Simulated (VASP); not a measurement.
OSZICAR of a VASP run on As (a7):

**OSZICAR**
```
       N       E                     dE             d eps       ncg     rms          rms(c)
DAV:   1     0.285780001976E+02    0.28578E+02   -0.44136E+03  3402   0.916E+02
DAV:   2    -0.898072706230E+01   -0.37559E+02   -0.36369E+02  5182   0.124E+02
DAV:   3    -0.101024671012E+02   -0.11217E+01   -0.11099E+01  4040   0.252E+01
DAV:   4    -0.101075200075E+02   -0.50529E-02   -0.50506E-02  4392   0.169E+00
DAV:   5    -0.101075293978E+02   -0.93903E-05   -0.93881E-05  3960   0.626E-02    0.386E+00
DAV:   6    -0.100887619556E+02    0.18767E-01   -0.40521E-03  3800   0.468E-01    0.231E+00
DAV:   7    -0.100784990198E+02    0.10263E-01   -0.85938E-03  3735   0.708E-01    0.680E-02
DAV:   8    -0.100785203760E+02   -0.21356E-04   -0.10676E-04  3619   0.839E-02    0.168E-02
DAV:   9    -0.100785261820E+02   -0.58061E-05   -0.89077E-06  4438   0.244E-02    0.669E-03
DAV:  10    -0.100785258467E+02    0.33530E-06   -0.10288E-06  2012   0.683E-03
   1 F= -.77873632E+01 E0= -.77873772E+01  d E =-.778736E+01
```

Question: Which electronic solver shows in the log?

Answer: It is blocked Davidson (ALGO = Normal, or the opening steps of other solvers). The INCAR had ALGO = Normal.

Question: Can the final energy be trusted as converged?

Answer: The calculation finished and met its thresholds. It stopped with EDIFF = 1E-6, NELM = 100, NSW = 40 and EDIFFG = -0.02 after 1 ionic step (PBEsol GGA, plane waves, VASP's PBE PAW potentials (set 64)).

The compound is As in the a7 structure. This run relaxes it under an external pressure of 10 GPa, so F and E0 in the last line include the pV term (F is an enthalpy), while the DAV lines give the energy without it.
